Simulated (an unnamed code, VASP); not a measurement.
**Cross-check of SnTeS between VASP and the unnamed code**

Aim: how closely do two programs agree when they are given the same cell, functional and k mesh? The cell is taken from a series of runs on this material, whose earlier steps may have relaxed, scaled, displaced or heated it; both programs get it as it stands.

Main program and level: unnamed code; plane waves, with VASP 6.6.1 beside it; PBE.

## 1. Set-up

The cell holds 3 atoms: 1 Sn, 1 S and 1 Te. Its edges and angles: a = 3.973 Å, b = 3.915 Å, c = 30.000 Å, α = 90.0°, β = 90.0°, γ = 120.5°. Vacuum lies along c.

Structure file:

```xyz
3
Lattice="3.9730 0.0000 0.0000 -1.9865 3.3732 0.0000 0.0000 0.0000 30.0000" Properties=species:S:1:pos:R:3
Sn    0.0000    0.0099   10.1192
S     0.0000    2.2544   11.5311
Te    1.9865    1.1090    8.2498
```

## 2. VASP: zone-centre phonons, PBE, pair 1

Second derivatives magnify differences that forces hide, and they need a tight electronic threshold.

Lines of VASP's logs that name or quote its potential files are left out.

Input file INCAR:

```
SYSTEM = SnTeS
PREC = Accurate
ENCUT = 500
EDIFF = 1E-08
NELM = 120
ISMEAR = 1
SIGMA = 0.2
LREAL = .FALSE.
ALGO = Normal
GGA = PE
NBANDS = 19
LORBIT = 11
LWAVE = .FALSE.
LCHARG = .FALSE.
ISIF = 2
IBRION = 8
LASPH = .TRUE.
GGA_COMPAT = .FALSE.
NELMDL = -8
KPAR = 2
```

Input file POSCAR:

```
SnTeS
1.0
    3.9729930666      0.0000000000      0.0000000000
   -1.9864965333      3.3732479654      0.0000000000
    0.0000000000      0.0000000000     30.0000000000
Sn S Te
1 1 1
Direct
    0.0014629568      0.0029259137      0.3373057017
    0.3341597664      0.6683195329      0.3843687292
    0.6643772766      0.3287545534      0.2749922357
```

Input file KPOINTS:

```
Automatic mesh
0
Gamma
12 12 1
0 0 0
```

The projector-augmented-wave data sets are Sn_d, S and Te (PBE family, release 64).

On the command line:

```
$ mpirun -np 2 vasp_std
```

Numbers of over 12 decimals in the logs are rounded to 6 here.

Output:

```text
[banner, memory and clock lines left out]
running    2 mpi-ranks, on    1 nodes
 distrk:  each k-point on    1 cores,    2 groups
 distr:  one band on    1 cores,    1 groups

 POSCAR found type information on POSCAR SnS Te
 POSCAR found :  3 types and       3 ions
 LDA part: xc-table for (Slater+PW92), standard interpolation
 POSCAR, INCAR and KPOINTS ok, starting setup
 FFT: planning ... GRIDC
 FFT: planning ... GRID_SOFT
 FFT: planning ... GRID
 WAVECAR not read
 entering main loop
       N       E                     dE             d eps       ncg     rms          rms(c)
DAV:   1     0.167817497408E+03    0.16782E+03   -0.10043E+04  1970   0.974E+02
DAV:   2     0.831560152174E+01   -0.15950E+03   -0.15576E+03  2120   0.211E+02
DAV:   3    -0.112870475443E+02   -0.19603E+02   -0.19494E+02  2176   0.838E+01
DAV:   4    -0.118594300033E+02   -0.57238E+00   -0.57119E+00  2341   0.171E+01
DAV:   5    -0.118731513042E+02   -0.13721E-01   -0.13720E-01  2520   0.248E+00
DAV:   6    -0.118732949655E+02   -0.14366E-03   -0.14366E-03  2362   0.229E-01
DAV:   7    -0.118733009374E+02   -0.59718E-05   -0.59717E-05  2565   0.421E-02
DAV:   8    -0.118733010308E+02   -0.93395E-07   -0.93441E-07  2381   0.530E-03    0.707E+00
DAV:   9    -0.115408544449E+02    0.33245E+00   -0.13984E+00  2119   0.822E+00    0.467E+00
DAV:  10    -0.115435217581E+02   -0.26673E-02   -0.60373E-01  1784   0.413E+00    0.173E+00
DAV:  11    -0.115293394955E+02    0.14182E-01   -0.17520E-01  1947   0.199E+00    0.436E-01
DAV:  12    -0.115279577568E+02    0.13817E-02   -0.95564E-03  2056   0.763E-01    0.348E-01
DAV:  13    -0.115279472249E+02    0.10532E-04   -0.34760E-03  2136   0.268E-01    0.196E-01
DAV:  14    -0.115278746384E+02    0.72586E-04   -0.18798E-03  2139   0.223E-01    0.950E-02
[...]
DAV:  26    -0.115280400732E+02   -0.19944E-05   -0.52565E-08  1746   0.950E-04    0.197E-03
DAV:  27    -0.115280403534E+02   -0.28017E-06   -0.12793E-08  1905   0.487E-04    0.940E-04
DAV:  28    -0.115280408865E+02   -0.53313E-06   -0.42061E-09  1681   0.304E-04    0.318E-04
DAV:  29    -0.115280411761E+02   -0.28959E-06   -0.19695E-09  1783   0.161E-04    0.117E-04
DAV:  30    -0.115280413272E+02   -0.15105E-06   -0.10326E-09  1551   0.103E-04    0.169E-04
DAV:  31    -0.115280413763E+02   -0.49125E-07    0.14901E-10  1821   0.545E-05    0.105E-04
DAV:  32    -0.115280414035E+02   -0.27245E-07    0.29717E-10  1659   0.383E-05    0.216E-05
DAV:  33    -0.115280414131E+02   -0.95533E-08    0.37312E-10  1638   0.276E-05
   1 F= -.11528041E+02 E0= -.11527737E+02  d E =-.913995E-03
 Linear response reoptimize wavefunctions to high precision
DAV:   1    -0.115280414178E+02   -0.47366E-08    0.40543E-10  1748   0.148E-05
DAV:   2    -0.115280414178E+02    0.36380E-10    0.41908E-10  1253   0.593E-06
 Linear response DOF=           9
 Linear response progress:
  Degree of freedom:   1/  9
       N       E                     dE             d eps       ncg     rms          rms(c)
RMM:   1    -0.209425585070E+00   -0.20943E+00    0.65855E-01  3307   0.129E+01
RMM:   2    -0.214981391551E+00   -0.55558E-02   -0.14790E-02  5118   0.906E-01    0.907E-02
RMM:   3    -0.214866534024E+00    0.11486E-03   -0.12960E-03  5609   0.251E-01    0.492E-02
RMM:   4    -0.214593777047E+00    0.27276E-03   -0.13422E-04  5674   0.831E-02    0.210E-02
RMM:   5    -0.214476894915E+00    0.11688E-03   -0.22004E-05  5680   0.341E-02    0.582E-03
RMM:   6    -0.214481993739E+00   -0.50988E-05   -0.32165E-06  6294   0.129E-02    0.261E-03
RMM:   7    -0.214489765311E+00   -0.77716E-05   -0.36371E-07  6172   0.501E-03    0.561E-04
RMM:   8    -0.214491912641E+00   -0.21473E-05   -0.62619E-09  6285   0.213E-03    0.148E-04
RMM:   9    -0.214492840823E+00   -0.92818E-06    0.62790E-08  6336   0.937E-04    0.508E-05
RMM:  10    -0.214492874082E+00   -0.33259E-07    0.69589E-08  6472   0.436E-04    0.262E-05
[...]
RMM:   6    -0.238081045973E+00    0.93121E-06   -0.94868E-06  3687   0.220E-02    0.861E-03
RMM:   7    -0.238141834014E+00   -0.60788E-04   -0.24484E-06  3394   0.980E-03    0.238E-03
RMM:   8    -0.238140552972E+00    0.12810E-05   -0.37582E-07  3480   0.405E-03    0.127E-03
RMM:   9    -0.238146472247E+00   -0.59193E-05   -0.23492E-07  3378   0.183E-03    0.198E-04
RMM:  10    -0.238146611281E+00   -0.13903E-06    0.18205E-07  3735   0.851E-04    0.112E-04
RMM:  11    -0.238147931162E+00   -0.13199E-05    0.14346E-07  3480   0.461E-04    0.809E-05
RMM:  12    -0.238148498291E+00   -0.56713E-06   -0.19734E-08  3344   0.343E-04    0.731E-05
RMM:  13    -0.238148211610E+00    0.28668E-06    0.16213E-08  3397   0.227E-04    0.216E-05
RMM:  14    -0.238147773829E+00    0.43778E-06    0.25455E-08  3445   0.148E-04    0.169E-05
RMM:  15    -0.238147828981E+00   -0.55152E-07    0.19258E-08  3606   0.736E-05    0.117E-05
RMM:  16    -0.238147954190E+00   -0.12521E-06    0.17283E-08  3557   0.460E-05    0.402E-06
RMM:  17    -0.238147989866E+00   -0.35676E-07   -0.16134E-09  3424   0.306E-05    0.324E-06
RMM:  18    -0.238147972269E+00    0.17597E-07    0.42742E-09  3420   0.192E-05    0.139E-06
RMM:  19    -0.238147973607E+00   -0.13377E-08    0.18242E-09  3442   0.125E-05    0.697E-07
 first order change of Fermi-energy   0.13134E+01
 force on displaced ion       1 direction 3 :   0.000  -0.286 -10.248
[...]
RMM:   5    -0.103028494614E+00   -0.47108E-04   -0.55504E-06  3365   0.148E-02    0.573E-03
RMM:   6    -0.103016736907E+00    0.11758E-04   -0.82663E-07  3393   0.477E-03    0.260E-03
RMM:   7    -0.103028885745E+00   -0.12149E-04   -0.97765E-08  3240   0.193E-03    0.392E-04
RMM:   8    -0.103029448405E+00   -0.56266E-06   -0.31817E-08  3559   0.546E-04    0.107E-04
RMM:   9    -0.103029019684E+00    0.42872E-06   -0.13637E-08  3344   0.171E-04    0.547E-05
RMM:  10    -0.103029141497E+00   -0.12181E-06   -0.14673E-07  3283   0.107E-04    0.195E-05
RMM:  11    -0.103029313176E+00   -0.17168E-06   -0.58198E-08  3627   0.382E-05    0.130E-05
RMM:  12    -0.103029296685E+00    0.16491E-07    0.26649E-07  3479   0.207E-05    0.336E-06
RMM:  13    -0.103029302404E+00   -0.57191E-08   -0.54114E-08  3662   0.874E-06    0.263E-06
 first order change of Fermi-energy   0.27567E-01
 force on displaced ion       2 direction 2 :   0.000  -2.306  -0.200
 Linear response progress:
  Degree of freedom:   6/  9
       N       E                     dE             d eps       ncg     rms          rms(c)
RMM:   1    -0.136633663529E+00   -0.13663E+00    0.32555E-02  3822   0.182E+00
RMM:   2    -0.134458845071E+00    0.21748E-02   -0.34970E-03  3128   0.310E-01    0.127E-01
RMM:   3    -0.134251394664E+00    0.20745E-03   -0.31408E-04  3186   0.106E-01    0.649E-02
RMM:   4    -0.134261284147E+00   -0.98895E-05   -0.12140E-04  3008   0.569E-02    0.427E-02
RMM:   5    -0.134259853194E+00    0.14310E-05   -0.31329E-05  3223   0.322E-02    0.141E-02
RMM:   6    -0.134245921349E+00    0.13932E-04   -0.28179E-06  3349   0.108E-02    0.380E-03
RMM:   7    -0.134240424918E+00    0.54964E-05   -0.51456E-07  3199   0.382E-03    0.123E-03
RMM:   8    -0.134243557326E+00   -0.31324E-05   -0.10046E-07  3155   0.181E-03    0.423E-04
RMM:   9    -0.134243549565E+00    0.77604E-08    0.66277E-09  3467   0.613E-04    0.166E-04
 first order change of Fermi-energy  -0.57068E+00
 force on displaced ion       2 direction 3 :  -0.000  -0.203  -7.437
 Linear response progress:
  Degree of freedom:   7/  9
       N       E                     dE             d eps       ncg     rms          rms(c)
RMM:   1    -0.432039966978E-01   -0.43204E-01    0.26020E-02  6341   0.881E-01
RMM:   2    -0.430702308500E-01    0.13377E-03   -0.18393E-03  5018   0.224E-01    0.598E-02
RMM:   3    -0.431861748830E-01   -0.11594E-03   -0.12031E-04  5513   0.666E-02    0.378E-02
RMM:   4    -0.433294952986E-01   -0.14332E-03   -0.22257E-05  5566   0.307E-02    0.759E-03
RMM:   5    -0.433541604200E-01   -0.24665E-04   -0.13827E-06  6044   0.827E-03    0.284E-03
RMM:   6    -0.433540856152E-01    0.74805E-07   -0.26926E-07  5561   0.320E-03    0.387E-04
RMM:   7    -0.433551844759E-01   -0.10989E-05   -0.31297E-07  5965   0.874E-04    0.224E-04
RMM:   8    -0.433558243403E-01   -0.63986E-06    0.75799E-08  5704   0.332E-04    0.286E-05
RMM:   9    -0.433558238153E-01    0.52506E-09    0.11575E-07  6363   0.995E-05    0.160E-05
RMM:  10    -0.433557900081E-01    0.33807E-07   -0.12123E-08  5816   0.327E-05    0.476E-06
RMM:  11    -0.433558025263E-01   -0.12518E-07   -0.21689E-08  6499   0.121E-05    0.287E-06
RMM:  12    -0.433558212731E-01   -0.18747E-07   -0.33747E-09  5644   0.461E-06    0.127E-06
RMM:  13    -0.433558244288E-01   -0.31557E-08   -0.19351E-09  4703   0.324E-06    0.258E-07
 first order change of Fermi-energy  -0.86519E-04
 force on displaced ion       3 direction 1 :  -1.969   0.001  -0.001
 Linear response progress:
  Degree of freedom:   8/  9
       N       E                     dE             d eps       ncg     rms          rms(c)
RMM:   1    -0.428093240131E-01   -0.42809E-01    0.24329E-02  3676   0.869E-01
RMM:   2    -0.426376189428E-01    0.17171E-03   -0.17524E-03  2921   0.220E-01    0.586E-02
RMM:   3    -0.427545808774E-01   -0.11696E-03   -0.11157E-04  3221   0.653E-02    0.363E-02
RMM:   4    -0.429012552596E-01   -0.14667E-03   -0.22932E-05  3218   0.309E-02    0.694E-03
RMM:   5    -0.429222495692E-01   -0.20994E-04   -0.14414E-06  3490   0.832E-03    0.283E-03
RMM:   6    -0.429214223059E-01    0.82726E-06   -0.12570E-07  3238   0.301E-03    0.636E-04
RMM:   7    -0.429221519621E-01   -0.72966E-06   -0.35842E-08  3407   0.972E-04    0.301E-04
RMM:   8    -0.429228730198E-01   -0.72106E-06    0.52525E-08  3160   0.365E-04    0.133E-04
RMM:   9    -0.429231672518E-01   -0.29423E-06    0.47329E-08  3304   0.196E-04    0.228E-05
RMM:  10    -0.429231260131E-01    0.41239E-07    0.60176E-08  3538   0.555E-05    0.119E-05
RMM:  11    -0.429231343101E-01   -0.82970E-08   -0.52789E-08  3325   0.270E-05    0.367E-06
 first order change of Fermi-energy  -0.56350E-01
 force on displaced ion       3 direction 2 :  -0.000  -1.689  -0.043
 Linear response progress:
  Degree of freedom:   9/  9
       N       E                     dE             d eps       ncg     rms          rms(c)
RMM:   1    -0.767211834935E-01   -0.76721E-01    0.41227E-02  3722   0.101E+00
RMM:   2    -0.762797803658E-01    0.44140E-03   -0.18994E-03  3098   0.218E-01    0.926E-02
RMM:   3    -0.761846348204E-01    0.95146E-04   -0.17534E-04  3066   0.741E-02    0.622E-02
RMM:   4    -0.762932334171E-01   -0.10860E-03   -0.51700E-05  2957   0.378E-02    0.311E-02
RMM:   5    -0.762757201813E-01    0.17513E-04   -0.12254E-05  3222   0.203E-02    0.121E-02
RMM:   6    -0.762726377373E-01    0.30824E-05   -0.11296E-06  3033   0.707E-03    0.758E-03
RMM:   7    -0.762691498296E-01    0.34879E-05   -0.47659E-07  3200   0.417E-03    0.149E-03
RMM:   8    -0.762712673924E-01   -0.21176E-05   -0.33790E-08  3256   0.120E-03    0.499E-04
RMM:   9    -0.762732697342E-01   -0.20023E-05   -0.30737E-10  3156   0.660E-04    0.175E-04
RMM:  10    -0.762742340643E-01   -0.96433E-06    0.54638E-08  3346   0.317E-04    0.113E-04
RMM:  11    -0.762749943401E-01   -0.76028E-06    0.15247E-07  3100   0.360E-04    0.652E-05
RMM:  12    -0.762753307037E-01   -0.33636E-06   -0.38525E-07  3453   0.196E-04    0.293E-05
RMM:  13    -0.762756614518E-01   -0.33075E-06   -0.16542E-07  3310   0.147E-04    0.232E-05
RMM:  14    -0.762756870366E-01   -0.25585E-07    0.52273E-08  3308   0.603E-05    0.147E-05
RMM:  15    -0.762757539884E-01   -0.66952E-07    0.28309E-08  3317   0.600E-05    0.129E-05
RMM:  16    -0.762757453405E-01    0.86479E-08    0.37728E-08  3378   0.300E-05    0.766E-06
 first order change of Fermi-energy  -0.76453E+00
 force on displaced ion       3 direction 3 :  -0.000  -0.042  -4.754
 Linear response finished
```

OUTCAR, selected parts (step 2):

```text
ion  position               nearest neighbor table
   1  0.001  0.003  0.337-   2 2.65   2 2.69   2 2.69   3 2.94   3 2.94   3 2.94
   2  0.334  0.668  0.384-   1 2.65   1 2.69   1 2.69
   3  0.664  0.329  0.275-   1 2.94   1 2.94   1 2.94

  LATTYP: Found a base centered orthorhombic cell.
 ALAT       =     3.9729930666
 B/A-ratio  =     1.6980890270
 C/A-ratio  =     7.5509822185

 Subroutine GETGRP returns: Found  2 space group operations
 (whereof  2 operations were pure point group operations)

The static configuration has the point symmetry C_1h.

 Found     43 irreducible k-points:

   k-points           NKPTS =     43   k-points in BZ     NKDIM =     43   number of bands    NBANDS=     19

   dimension x,y,z NGX =    30 NGY =   30 NGZ =  224
   dimension x,y,z NGXF=    60 NGYF=   60 NGZF=  448

   ENCUT  =  500.0 eV  36.75 Ry    6.06 a.u.   7.24  7.14 54.70*2*pi/ulx,y,z

   NELECT =      26.0000    total number of electrons

 k-points in reciprocal lattice and weights: Automatic mesh
   0.00000000  0.00000000  0.00000000       0.007
   0.08333333  0.00000000  0.00000000       0.028
   0.16666667  0.00000000  0.00000000       0.028
   0.25000000  0.00000000  0.00000000       0.028
   0.33333333  0.00000000  0.00000000       0.028
   0.41666667  0.00000000  0.00000000       0.028
   0.50000000  0.00000000  0.00000000       0.014
   0.00000000  0.08333333  0.00000000       0.014
   0.08333333  0.08333333  0.00000000       0.028
[...]
0.16666667  0.41666667  0.00000000       0.014
   0.00000000  0.50000000  0.00000000       0.007

 average (electrostatic) potential at core
       1-110.4208       2 -94.5294       3 -97.0482

  Total       -0.6003526     -0.3827660      0.0028374      0.0000000     -0.0017491      0.0000000
  in kB       -2.3923773     -1.5253046      0.0113069      0.0000000     -0.0069702      0.0000000
  external PRESSURE =      -1.3021250 kB  Pullay stress =       0.0000000 kB

  energy-cutoff  :      500.00
  volume of cell :      402.06
      direct lattice vectors                 reciprocal lattice vectors
     3.972993067  0.000000000  0.000000000     0.251699407  0.148225095  0.000000000
    -1.986496533  3.373247965  0.000000000     0.000000000  0.296450190  0.000000000
     0.000000000  0.000000000 30.000000000     0.000000000  0.000000000  0.033333333

 POSITION                                       TOTAL-FORCE (eV/Angst)
 -----------------------------------------------------------------------------------
     -0.00000      0.00987     10.11917        -0.000000      0.000333     -0.002123
     -0.00000      2.25441     11.53106         0.000000     -0.000875      0.008131
      1.98650      1.10897      8.24977        -0.000000      0.000543     -0.006008
 -----------------------------------------------------------------------------------
    total drift:                                0.000000     -0.000624     -0.000889

 Eigenvectors and eigenvalues of the dynamical matrix
 ----------------------------------------------------

   1 f  =    8.373632 THz    52.613082 2PiTHz  279.314301 cm-1    34.630544 meV
             X         Y         Z           dx          dy          dz
     -0.000000  0.009870 10.119171    -0.000000   -0.018973   -0.462827
     -0.000000  2.254408 11.531062    -0.000000    0.038064    0.885427
      1.986497  1.108971  8.249767     0.000000   -0.000692    0.001110

   2 f  =    4.639714 THz    29.152182 2PiTHz  154.764197 cm-1    19.188306 meV
             X         Y         Z           dx          dy          dz
     -0.000000  0.009870 10.119171     0.000000    0.458359    0.038591
     -0.000000  2.254408 11.531062     0.000000   -0.882371    0.068020
      1.986497  1.108971  8.249767    -0.000000    0.003291   -0.072119

   3 f  =    4.329803 THz    27.204957 2PiTHz  144.426694 cm-1    17.906620 meV
             X         Y         Z           dx          dy          dz
     -0.000000  0.009870 10.119171     0.428398   -0.000000   -0.000000
     -0.000000  2.254408 11.531062    -0.902639   -0.000000   -0.000000
      1.986497  1.108971  8.249767     0.041448   -0.000000   -0.000000

   4 f  =    4.100604 THz    25.764857 2PiTHz  136.781438 cm-1    16.958729 meV
             X         Y         Z           dx          dy          dz
     -0.000000  0.009870 10.119171     0.000000    0.037478   -0.599683
     -0.000000  2.254408 11.531062    -0.000000   -0.090365   -0.309685
      1.986497  1.108971  8.249767    -0.000000    0.010276    0.731300

   5 f  =    2.635112 THz    16.556894 2PiTHz   87.897861 cm-1    10.897941 meV
             X         Y         Z           dx          dy          dz
     -0.000000  0.009870 10.119171     0.626130    0.000000    0.000000
     -0.000000  2.254408 11.531062     0.263467    0.000000   -0.000000
      1.986497  1.108971  8.249767    -0.733857   -0.000000   -0.000000

   6 f  =    2.448295 THz    15.383093 2PiTHz   81.666340 cm-1    10.125331 meV
             X         Y         Z           dx          dy          dz
     -0.000000  0.009870 10.119171    -0.000000    0.603854   -0.007815
     -0.000000  2.254408 11.531062    -0.000000    0.309469   -0.005034
      1.986497  1.108971  8.249767     0.000000   -0.734452    0.009073

   7 f/i=    0.007400 THz     0.046493 2PiTHz    0.246826 cm-1     0.030603 meV
             X         Y         Z           dx          dy          dz
     -0.000000  0.009870 10.119171     0.651488    0.000000    0.000000
     -0.000000  2.254408 11.531062     0.340335    0.000000    0.000000
      1.986497  1.108971  8.249767     0.678038    0.000000    0.000000

   8 f/i=    0.008152 THz     0.051223 2PiTHz    0.271933 cm-1     0.033715 meV
             X         Y         Z           dx          dy          dz
     -0.000000  0.009870 10.119171     0.000000   -0.438454   -0.482279
     -0.000000  2.254408 11.531062     0.000000   -0.228957   -0.251375
      1.986497  1.108971  8.249767     0.000000   -0.456302   -0.501341

   9 f/i=    0.013469 THz     0.084627 2PiTHz    0.449273 cm-1     0.055703 meV
             X         Y         Z           dx          dy          dz
     -0.000000  0.009870 10.119171     0.000000   -0.480895    0.438210
     -0.000000  2.254408 11.531062     0.000000   -0.252218    0.228632
      1.986497  1.108971  8.249767     0.000000   -0.502247    0.456698

 ELASTIC MODULI CONTR FROM IONIC RELAXATION (kBar)
 Direction    XX          YY          ZZ          XY          YZ          ZX
 --------------------------------------------------------------------------------
 XX         -51.5017    -32.4444    -73.1956     -0.0000      6.4229      0.0000
 YY         -32.4444    -53.2863    -74.7313      0.0000    -10.1578      0.0000
 ZZ         -73.1956    -74.7313   -141.9184      0.0000     -1.6016      0.0000
 XY          -0.0000      0.0000      0.0000    -10.9791      0.0000     -0.6768
 YZ           6.4229    -10.1578     -1.6016      0.0000    -18.5140      0.0000
 ZX           0.0000      0.0000      0.0000     -0.6768      0.0000    -66.1588
 --------------------------------------------------------------------------------
```

(Part 1 of 2 ends here.)

[Lines on the potential files, build, host, timing and source positions are cut from VASP's logs without a mark.]

[Logs are printed without paths, hosts, clocks, repeated set-up lines and the standing remarks that a program may print on its own settings, such as how far it seeks lower states.]

[Hosts, paths, dates, database ids (printed as entryN), source tags and the programs' standing remarks are cut or masked in the printed files.]

[VASP runs that did not converge can be left out without a line of their own.]
